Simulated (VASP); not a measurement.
Computed with LDA (Ceperley-Alder, Perdew-Zunger), VASP's LDA PAW potentials (set 64) (plane waves; VASP).

The input files of a VASP run:

### POSCAR
```
Ba(CdP)2
1
    4.3309400431     0.0000000000     0.0000000000
   -2.1654700215     3.7507041723     0.0000000000
    0.0000000000     0.0000000000     7.4062258496
Ba Cd P
1 2 2
Direct
  0.0000000000   0.0000000000   0.0000000000
  0.6666670000   0.3333330000   0.3692502404
  0.3333330000   0.6666670000   0.6307497596
  0.6666670000   0.3333330000   0.7342974927
  0.3333330000   0.6666670000   0.2657025073
```

**INCAR**
```
LMAXMIX=4   # l cut-off of mixed one-centre charges
ICHARG=11   # fixed density
ALGO=Normal   # blocked Davidson
NELM=100
LORBIT=11   # lm-projected
ENCUT=400
LCHARG=.FALSE.
ISMEAR=0   # Gaussian
LREAL=.FALSE.
PREC=Accurate
EDIFF=1E-7   # SCF stop (eV)
LASPH=.TRUE.   # aspherical one-centre terms
LWAVE=.FALSE.
SYSTEM=Ba(CdP)2
SIGMA=0.05   # width (eV)
```

File KPOINTS:
```
k-points along high-symmetry lines
10
Line-mode
Reciprocal
  0.000000   0.000000   0.000000 ! GAMMA
  0.500000   0.000000   0.000000 ! M

  0.500000   0.000000   0.000000 ! M
  0.333333   0.333333   0.000000 ! K

  0.333333   0.333333   0.000000 ! K
  0.000000   0.000000   0.000000 ! GAMMA

  0.000000   0.000000   0.000000 ! GAMMA
  0.000000   0.000000   0.500000 ! A

  0.000000   0.000000   0.500000 ! A
  0.500000   0.000000   0.500000 ! L

  0.500000   0.000000   0.500000 ! L
  0.333333   0.333333   0.500000 ! H

  0.333333   0.333333   0.500000 ! H
  0.000000   0.000000   0.500000 ! A

  0.500000   0.000000   0.500000 ! L
  0.500000   0.000000   0.000000 ! M

  0.333333   0.333333   0.500000 ! H
  0.333333   0.333333   0.000000 ! K
```

POTCAR, in this order: Ba_sv Cd P (LDA.64 set). Program: vasp_std. Read from the step before: CHGCAR.

The run wrote:

### OSZICAR
```
       N       E                     dE             d eps       ncg     rms          rms(c)
DAV:   1     0.261489330311E+03    0.26149E+03   -0.18770E+04  4680   0.128E+03
DAV:   2    -0.350047576782E+01   -0.26499E+03   -0.26029E+03  5192   0.331E+02
DAV:   3    -0.190962649106E+02   -0.15596E+02   -0.15297E+02  6114   0.784E+01
DAV:   4    -0.193942196259E+02   -0.29795E+00   -0.29758E+00  6558   0.839E+00
DAV:   5    -0.193986464451E+02   -0.44268E-02   -0.44256E-02  6220   0.851E-01
DAV:   6    -0.193987106706E+02   -0.64226E-04   -0.64223E-04  6526   0.895E-02
DAV:   7    -0.193987114093E+02   -0.73873E-06   -0.73870E-06  6300   0.891E-03
DAV:   8    -0.193987114207E+02   -0.11451E-07   -0.11482E-07  4500   0.967E-04
   1 F= -.19398711E+02 E0= -.19398711E+02  d E =-.194151E-19
```

OUTCAR:
```
 val. band max:        3.4482457102   @ k =   0.0000   0.0000   0.0000

 cond. band min:       4.1133698190   @ k =   0.0000   0.0000   0.5000



 k-point     1 :       0.0000    0.0000    0.0000
  band No.  band energies     occupation
      1     -23.8650      2.00000
      2      -9.6905      2.00000
      3      -8.9589      2.00000
      4      -8.9589      2.00000
      5      -7.4801      2.00000
      6      -6.6895      2.00000
      7      -5.4420      2.00000
      8      -5.4420      2.00000
      9      -5.4206      2.00000
     10      -5.4206      2.00000
     11      -5.0461      2.00000
     12      -5.0461      2.00000
     13      -4.9147      2.00000
     14      -4.7101      2.00000
     15      -4.7101      2.00000
     16      -4.2814      2.00000
     17      -1.0910      2.00000
     18       2.1798      2.00000
     19       2.1799      2.00000
     20       3.3324      2.00000
     21       3.4482      2.00000
     22       3.4482      2.00000
     23       4.2244      0.00000
     24       4.3355      0.00000
     25       5.2721      0.00000
     26       6.1191      0.00000

 k-point     2 :       0.0556    0.0000    0.0000
  band No.  band energies     occupation
      1     -23.8635      2.00000
      2      -9.6803      2.00000
      3      -8.9936      2.00000
      4      -8.9635      2.00000
      5      -7.4458      2.00000
      6      -6.6947      2.00000
      7      -5.4386      2.00000
      8      -5.4384      2.00000
      9      -5.4146      2.00000
     10      -5.4130      2.00000
     11      -5.0510      2.00000
     12      -5.0465      2.00000
     13      -4.9144      2.00000
     14      -4.7203      2.00000
     15      -4.7108      2.00000
     16      -4.2718      2.00000
     17      -1.0474      2.00000
     18       1.9819      2.00000
     19       2.1614      2.00000
     20       3.0841      2.00000
     21       3.3189      2.00000
     22       3.3743      2.00000
     23       4.4206      0.00000
...
```

The density is held fixed in this step, so its total energy and stress have no physical meaning. Unless said otherwise, spin-orbit coupling is left out, though it shifts the bands of the heavy elements here.

The structure comes from a computed database's BaCd2P2 entry (P-3m1); how it stands against other phases isn't given here. It was relaxed first, which changed the volume by -7 %.
